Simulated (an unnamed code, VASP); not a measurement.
# BAs: VASP beside the unnamed code, part 3 of 3

Aim: how closely do two programs agree when they are given the same cell, functional and k mesh? The cell is taken from a series of runs on this material, whose earlier steps may have relaxed, scaled, displaced or heated it; both programs get it as it stands.

VASP 6.6.1 and the unnamed code.

So far: The starting structure; the unnamed code: zone-centre phonons, PBE, pair 1; VASP: zone-centre phonons, PBE, pair 1; Side by side.

## 5. VASP: zone-centre phonons, PBE, pair 2

Level of this step: PBE; plane waves and PAW (B, As) (VASP).

Second derivatives magnify differences that forces hide, and they need a tight electronic threshold.

The input, INCAR:

```
SYSTEM = BAs
PREC = Accurate
ENCUT = 500
EDIFF = 1E-08
NELM = 120
ISMEAR = 0
SIGMA = 0.01
LREAL = .FALSE.
ALGO = Normal
GGA = PE
NBANDS = 10
LORBIT = 11
LWAVE = .FALSE.
LCHARG = .FALSE.
ISIF = 2
IBRION = 8
LASPH = .TRUE.
GGA_COMPAT = .FALSE.
EFERMI = MIDGAP
NELMDL = -8
KPAR = 2
```

The input, POSCAR:

```
BAs
1.0
    3.3506236376      0.0000000000      0.0000000000
   -1.6753118188      2.9310355441      0.0000000000
    0.0000000000      0.0000000000     23.8000000000
B As
1 1
Direct
    0.3337682654      0.6675365307      0.4201680672
    0.6662317347      0.3324634693      0.4201680672
```

The input, KPOINTS:

```
Automatic mesh
0
Gamma
9 9 1
0 0 0
```

Potentials, in the order of the species: B and As (PBE family, release 64).

Run with:

```sh
$ mpirun -np 2 vasp_std
```

Numbers of over 12 decimals in the logs are rounded to 6 here.

The program printed:

```text
[... set-up lines as in an earlier step ...]
 entering main loop
       N       E                     dE             d eps       ncg     rms          rms(c)
DAV:   1     0.514477253935E+02    0.51448E+02   -0.22875E+03   500   0.486E+02
DAV:   2    -0.629920821915E+01   -0.57747E+02   -0.50821E+02   738   0.892E+01
DAV:   3    -0.113056116463E+02   -0.50064E+01   -0.50001E+01   684   0.378E+01
DAV:   4    -0.113626262505E+02   -0.57015E-01   -0.56996E-01   816   0.456E+00
[...]
DAV:  25    -0.106359198444E+02   -0.61979E-07   -0.35938E-10   662   0.738E-05    0.150E-05
DAV:  26    -0.106359198573E+02   -0.12969E-07   -0.21246E-11   556   0.335E-05    0.833E-06
DAV:  27    -0.106359198607E+02   -0.33573E-08    0.39784E-11   566   0.175E-05
   1 F= -.10635920E+02 E0= -.10635920E+02  d E =0.000000E+00
 Linear response reoptimize wavefunctions to high precision
DAV:   1    -0.106359198604E+02    0.28587E-09    0.66549E-11   650   0.491E-06
DAV:   2    -0.106359198604E+02    0.25238E-10    0.71705E-11   714   0.645E-07
 Linear response DOF=           6
 Linear response progress:
[...]
RMM:  13    -0.396705282625E-01    0.24604E-07   -0.39773E-09  1080   0.102E-05    0.136E-06
RMM:  14    -0.396705167049E-01    0.11558E-07   -0.14346E-08  1056   0.778E-06    0.500E-07
RMM:  15    -0.396705178223E-01   -0.11173E-08   -0.30753E-09  1056   0.639E-06    0.288E-07
 first order change of Fermi-energy   0.17264E-01
 force on displaced ion       2 direction 2 :  -0.000 -23.752   0.000
 Linear response progress:
  Degree of freedom:   6/  6
       N       E                     dE             d eps       ncg     rms          rms(c)
RMM:   1    -0.720320374602E-01   -0.72032E-01    0.66696E-02   935   0.113E+00
RMM:   2    -0.726454733035E-01   -0.61344E-03   -0.10481E-03   853   0.183E-01    0.465E-02
RMM:   3    -0.727380808992E-01   -0.92608E-04   -0.81048E-05   944   0.436E-02    0.286E-02
RMM:   4    -0.728234758245E-01   -0.85395E-04   -0.19693E-05   952   0.252E-02    0.459E-03
[...]
RMM:  10    -0.728288123193E-01   -0.91095E-06   -0.38655E-08  1042   0.450E-04    0.328E-05
RMM:  11    -0.728285053533E-01    0.30697E-06   -0.85189E-09  1088   0.206E-04    0.131E-05
RMM:  12    -0.728285100670E-01   -0.47137E-08   -0.14384E-09  1094   0.849E-05    0.122E-05
 first order change of Fermi-energy   0.17906E-04
 force on displaced ion       2 direction 3 :   0.000  -0.000  -1.074
 Linear response finished
```

From OUTCAR (step 5):

```text
  Total        0.9907957      0.4212377     -0.0050249      0.0000000      0.0000000      0.0000000
  in kB        6.7915832      2.8874477     -0.0344439      0.0000000      0.0000000      0.0000000
  external PRESSURE =       3.2148623 kB  Pullay stress =       0.0000000 kB

 POSITION                                       TOTAL-FORCE (eV/Angst)
 -----------------------------------------------------------------------------------
      0.00000      1.95657     10.00000        -0.000000      0.002481      0.000000
      1.67531      0.97446     10.00000         0.000000     -0.002481      0.000000
 -----------------------------------------------------------------------------------
    total drift:                                0.000002      0.000066     -0.000001

[... 1 part as in an earlier step ...]

[... 1 further part left out ...]
```

## 6. The unnamed code: zone-centre phonons, PBE, pair 2

The same cell, functional and mesh now go to the unnamed code, which takes its cutoff from its data sets.

The cell is taken from a series of runs on this material, whose earlier steps may have relaxed, scaled, displaced or heated it; both programs get it as it stands.

The input, input.yaml:

```yaml
crystal:
  lattice:
    - [3.3506236376, 0.0, 0.0]
    - [-1.6753118188, 2.9310355441, 0.0]
    - [0.0, 0.0, 23.8]
  atoms:
    - { symbol: B, position: [0.3337682654, 0.6675365307, 0.4201680672] }
    - { symbol: As, position: [0.6662317346, 0.3324634693, 0.4201680672] }
  periodic: [true, true, false]
kpoints:
  mp_grid: { grid: [9, 9, 1] }
hamiltonian:
  xc: pbe
  pseudopotentials: { kind: paw, paw: { folder: soft_1 } }
scf:
  occupations: { method: fixed }
output:
  eigenvalues: true
phonons:
  method: dfpt
```

Run with:

```sh
$ dft run input.yaml --threads 4 --pin off --max-ram 16384MiB --backend cpu --events-out ev --progress --plain --runs-dir out
```

The program printed:

```text
[...]
Crystal: 2 atoms, lattice volume = 233.735 Å³
Basis set: ecut = 420 eV, 4615 PW (Γ), exchange–correlation on 48×48×320 points (8 copies of the dense FFT grid, shifted against one another)
Bands: 13, of which v1, the nominal top of the filled ones, is band 9 counted from 1 (8 counted from 0)
Symmetry: 4 space group operations
[...]
k-point 24: bands = [... 5 lower, -16.8654, -11.7185, -9.6352, -6.6315, -2.1454, 0.3922, 1.2607, 1.9867]
  ° read free of the cell's end (the report's vacuum.weakly_bound_levels)
[...]
ASR residual: 7.929e-5 → 0.000e0 eV/Å²; symmetrization residual: 1.680e-6 eV/Å²
[...]
ASR residual per site (eV/Å²): 7.93e-5 3.32e-5
  Γ frequencies (cm⁻¹): 0.00 0.00 0.00 181.61 818.55 823.65
[...]
[key lines of the parts left out:]
SCF converged after 10 iterations
Free energy (F): -5011.344374 eV
Fermi energy:    -4.885600 eV
```

Run time: 11 s. Hardware: 4 threads of Arm Neoverse V2, shared host; peak memory 0.69 GiB.

## 7. Comparison

What differs besides the data sets and the points named for the pairs above, as far as they apply: the data sets hold 18 valence electrons in the unnamed code (on its PAW soft_1 files) and 8 in VASP. Total energies have different zeros and are not compared.

Both answers:

```tsv
quantity	unnamed code	VASP	difference
optical mode 1 (cm⁻¹)	181.6	175.9	+3.27 %
optical mode 2 (cm⁻¹)	818.5	826.7	-0.98 %
optical mode 3 (cm⁻¹)	823.6	831.8	-0.98 %
```

Modes are paired by rising frequency, not by their patterns, so a pair may set unlike modes beside each other; they are those without the splitting of longitudinal modes. Where the cell holds vacuum, a pressure given here is an average over it and none of the material.

## 8. VASP: zone-centre phonons, PBE, pair 3

Second derivatives magnify differences that forces hide, and they need a tight electronic threshold.

INCAR is that of step 5.

The input, POSCAR:

```
BAs
1.0
    3.3844683208      0.0000000000      0.0000000000
   -1.6922341604      2.9017251887      0.0000000000
    0.0000000000      0.0000000000     23.8000000000
B As
1 1
Direct
    0.3328889104      0.6657778209      0.4201680672
    0.6671110895      0.3342221791      0.4201680672
```

KPOINTS is that of step 5.

Run with:

```sh
$ mpirun -np 2 vasp_std
```

The program printed:

```text
[... set-up lines as in an earlier step ...]
 entering main loop
       N       E                     dE             d eps       ncg     rms          rms(c)
DAV:   1     0.502687699995E+02    0.50269E+02   -0.22772E+03   500   0.488E+02
DAV:   2    -0.652684632110E+01   -0.56796E+02   -0.48358E+02   738   0.884E+01
DAV:   3    -0.113044468476E+02   -0.47776E+01   -0.47735E+01   658   0.367E+01
DAV:   4    -0.113625441976E+02   -0.58097E-01   -0.58088E-01   842   0.468E+00
[...]
DAV:  25    -0.106359334224E+02   -0.48976E-07   -0.20033E-10   632   0.582E-05    0.193E-05
DAV:  26    -0.106359334353E+02   -0.12946E-07   -0.36008E-11   554   0.365E-05    0.450E-06
DAV:  27    -0.106359334364E+02   -0.10486E-08    0.55890E-11   572   0.143E-05
   1 F= -.10635933E+02 E0= -.10635933E+02  d E =0.000000E+00
 Linear response reoptimize wavefunctions to high precision
DAV:   1    -0.106359334360E+02    0.34242E-09    0.65744E-11   692   0.442E-06
DAV:   2    -0.106359334360E+02   -0.11141E-10    0.69164E-11   680   0.749E-07
 Linear response DOF=           6
 Linear response progress:
[...]
RMM:  10    -0.394710304474E-01    0.25698E-07    0.38034E-11   964   0.411E-05    0.689E-06
RMM:  11    -0.394711112945E-01   -0.80847E-07    0.11591E-09  1062   0.166E-05    0.475E-06
RMM:  12    -0.394711201574E-01   -0.88629E-08    0.31114E-09  1060   0.215E-05    0.203E-06
 first order change of Fermi-energy  -0.16087E-01
 force on displaced ion       2 direction 2 :   0.000 -24.057   0.000
 Linear response progress:
  Degree of freedom:   6/  6
       N       E                     dE             d eps       ncg     rms          rms(c)
RMM:   1    -0.720319877479E-01   -0.72032E-01    0.66697E-02   939   0.113E+00
RMM:   2    -0.726454338319E-01   -0.61345E-03   -0.10481E-03   852   0.183E-01    0.465E-02
RMM:   3    -0.727380704573E-01   -0.92637E-04   -0.81056E-05   941   0.436E-02    0.286E-02
RMM:   4    -0.728234933560E-01   -0.85423E-04   -0.19703E-05   954   0.252E-02    0.459E-03
[...]
RMM:  10    -0.728288119518E-01   -0.90332E-06   -0.38234E-08  1045   0.449E-04    0.327E-05
RMM:  11    -0.728285098606E-01    0.30209E-06   -0.85856E-09  1089   0.207E-04    0.127E-05
RMM:  12    -0.728285138864E-01   -0.40258E-08   -0.14161E-09  1094   0.855E-05    0.123E-05
 first order change of Fermi-energy   0.22071E-04
 force on displaced ion       2 direction 3 :   0.000   0.000  -1.074
 Linear response finished
```

From OUTCAR (step 8):

```text
  Total        0.4240501      0.9879727     -0.0050217      0.0000000      0.0000000      0.0000000
  in kB        2.9067256      6.7722323     -0.0344219      0.0000000      0.0000000      0.0000000
  external PRESSURE =       3.2148454 kB  Pullay stress =       0.0000000 kB

 POSITION                                       TOTAL-FORCE (eV/Angst)
 -----------------------------------------------------------------------------------
     -0.00000      1.93190     10.00000        -0.000000     -0.002828      0.000000
      1.69223      0.96982     10.00000         0.000000      0.002828      0.000000
 -----------------------------------------------------------------------------------
    total drift:                                0.000000     -0.000133     -0.000002

[... 1 part as in an earlier step ...]

[... 1 further part left out ...]
```

## 9. The unnamed code: zone-centre phonons, PBE, pair 3

The same cell, functional and mesh now go to the unnamed code, which takes its cutoff from its data sets.

The cell is taken from a series of runs on this material, whose earlier steps may have relaxed, scaled, displaced or heated it; both programs get it as it stands.

input.yaml, the sections that differ from step 6:

```yaml
crystal:
  lattice:
    - [3.3844683208, 0.0, 0.0]
    - [-1.6922341604, 2.9017251887, 0.0]
    - [0.0, 0.0, 23.8]
  atoms:
    - { symbol: B, position: [0.3328889104, 0.6657778209, 0.4201680672] }
    - { symbol: As, position: [0.6671110896, 0.3342221791, 0.4201680672] }
  periodic: [true, true, false]
# kpoints, hamiltonian, scf, output, phonons: as in step 6
```

Run with:

```sh
$ dft run input.yaml --threads 4 --pin off --max-ram 16384MiB --backend cpu --events-out ev --progress --plain --runs-dir out
```

The program printed:

```text
[...]
Crystal: 2 atoms, lattice volume = 233.735 Å³
Basis set: ecut = 420 eV, 4603 PW (Γ), exchange–correlation on 48×48×320 points (8 copies of the dense FFT grid, shifted against one another)
Bands: 13, of which v1, the nominal top of the filled ones, is band 9 counted from 1 (8 counted from 0)
Symmetry: 4 space group operations
[...]
k-point 24: bands = [... 5 lower, -16.9098, -11.6923, -9.6222, -6.6721, -2.1381, 0.5557, 1.2471, 2.0618]
  ° read free of the cell's end (the report's vacuum.weakly_bound_levels)
[...]
ASR residual: 7.944e-5 → 0.000e0 eV/Å²; symmetrization residual: 1.693e-6 eV/Å²
[...]
ASR residual per site (eV/Å²): 7.94e-5 3.60e-5
  Γ frequencies (cm⁻¹): 0.00 0.00 0.00 181.61 818.34 823.86
[...]
[key lines of the parts left out:]
SCF converged after 10 iterations
Free energy (F): -5011.344383 eV
Fermi energy:    -4.885611 eV
```

Run time: 11 s. Hardware: 4 threads of Arm Neoverse V2, shared host; peak memory 0.7 GiB.

## 10. Comparison

What differs besides the data sets and the points named for the pairs above, as far as they apply: the data sets hold 18 valence electrons in the unnamed code (on its PAW soft_1 files) and 8 in VASP. Total energies have different zeros and are not compared.

The two programs side by side:

```tsv
quantity	unnamed code	VASP	difference
optical mode 1 (cm⁻¹)	181.6	175.9	+3.27 %
optical mode 2 (cm⁻¹)	818.3	826.5	-0.99 %
optical mode 3 (cm⁻¹)	823.9	832.0	-0.97 %
```

Modes are paired by rising frequency, not by their patterns, so a pair may set unlike modes beside each other; they are those without the splitting of longitudinal modes. Where the cell holds vacuum, a pressure given here is an average over it and none of the material.

## 11. What came out

| Property | Result |
| --- | --- |
| r.m.s. difference of the optical zone-centre modes, each program's sorted by frequency (zone-centre phonons, PBE, pair 1) | 7.8 cm⁻¹ |
| difference in optical mode 1 (zone-centre phonons, PBE, pair 1) | +3.7 % |
| r.m.s. difference of the optical zone-centre modes, each program's sorted by frequency (zone-centre phonons, PBE, pair 2) | 7.4 cm⁻¹ |
| difference in optical mode 1 (zone-centre phonons, PBE, pair 2) | +3.3 % |
| r.m.s. difference of the optical zone-centre modes, each program's sorted by frequency (zone-centre phonons, PBE, pair 3) | 7.4 cm⁻¹ |
| difference in optical mode 1 (zone-centre phonons, PBE, pair 3) | +3.3 % |

What this shows: The r.m.s. difference of the optical zone-centre modes, each program's sorted by frequency is 7.8 cm⁻¹ (zone-centre phonons, PBE, pair 1). The data sets hold unlike numbers of valence electrons (18 in the unnamed code and 8 in VASP), so part of the differences may come from the potentials. Among the rows given in per cent, the largest difference of the zone-centre phonons, PBE, pair 1 pair is in optical mode 1, +3.7 %. Among the rows given in per cent, the largest difference of the zone-centre phonons, PBE, pair 2 pair is in optical mode 1, +3.3 %. Among the rows given in per cent, the largest difference of the zone-centre phonons, PBE, pair 3 pair is in optical mode 1, +3.3 %. 2 further pairs of this series are not shown here. Such differences can come from data sets, numerical settings and the points named under the comparisons, not from the functional's error against experiment.

[Lines on the potential files, build, host, timing and source positions are cut from VASP's logs without a mark.]

[Logs are printed without paths, hosts, clocks, repeated set-up lines and the standing remarks that a program may print on its own settings, such as how far it seeks lower states.]

[Hosts, paths, dates, database ids (printed as entryN), source tags and the programs' standing remarks are cut or masked in the printed files.]

[VASP runs that did not converge can be left out without a line of their own.]
